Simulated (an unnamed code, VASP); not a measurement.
# BeRh4W: VASP beside the unnamed code

```xyz
6
Lattice="0.0000 3.2704 3.2704 3.2704 0.0000 3.2704 3.2704 3.2704 0.0000" Properties=species:S:1:pos:R:3 pbc="T T T"
Be    0.0000    0.0000    0.0000
Rh    2.4478    4.0931    2.4478
Rh    2.4478    2.4478    4.0931
Rh    4.0931    4.0931    4.0931
Rh    4.0931    2.4478    2.4478
W     1.6352    1.6352    1.6352
```

Alike in both runs: task relaxation of cell and atoms; functional PBE; k mesh 4 × 4 × 4; occupations gaussian, width 0.1 eV; no spin polarisation.

|  | VASP | unnamed code |
| --- | --- | --- |
| version | VASP 6.6.1 | unnamed code |
| potentials or method | VASP PAW PBE potentials, release 64 (Be, Rh_pv, W_sv) | scalar-relativistic, plane waves, PAW |
| plane-wave cutoff (eV) | 600 | 420 |
| valence electrons in the cell | 76 | 84 |

|  | VASP | unnamed code | unnamed code less VASP |
| --- | --- | --- | --- |
| gap on the k mesh at the Fermi level, each at its own relaxed structure (eV) | none | none | - |
| relaxed volume (Å³/atom) | 14.81 | 14.80 | -0.005 |
| relaxed cell length with the largest relative difference (Å) | 5.008 | 5.008 | -0.0005 |
| energy change over the relaxation (meV/atom) | -748 | -742 | +6.3 |

A gap of «none» marks a metal or a gap that the smearing closes. The two sets of potentials don't hold the same shells in valence.

Caveats: the k mesh is coarse (spacing up to 0.42 Å⁻¹), so the values aren't converged; the volume moved by over 15 % (VASP). Spin-orbit coupling is left out, which matters for the levels of W.

How long it took:

- unnamed code: 22 s of wall time on 1 thread of an Arm Neoverse V2, started by `dft run input.yaml --threads 1 --pin off --max-ram 2560MiB --backend cpu --events-out ev --progress --plain --runs-dir out`.

Each run was timed once on a host shared with other jobs, which can slow it. The unnamed code's time covers its whole relaxation, of 8 steps. The unnamed code was a development build. These times show the scale of the cost.
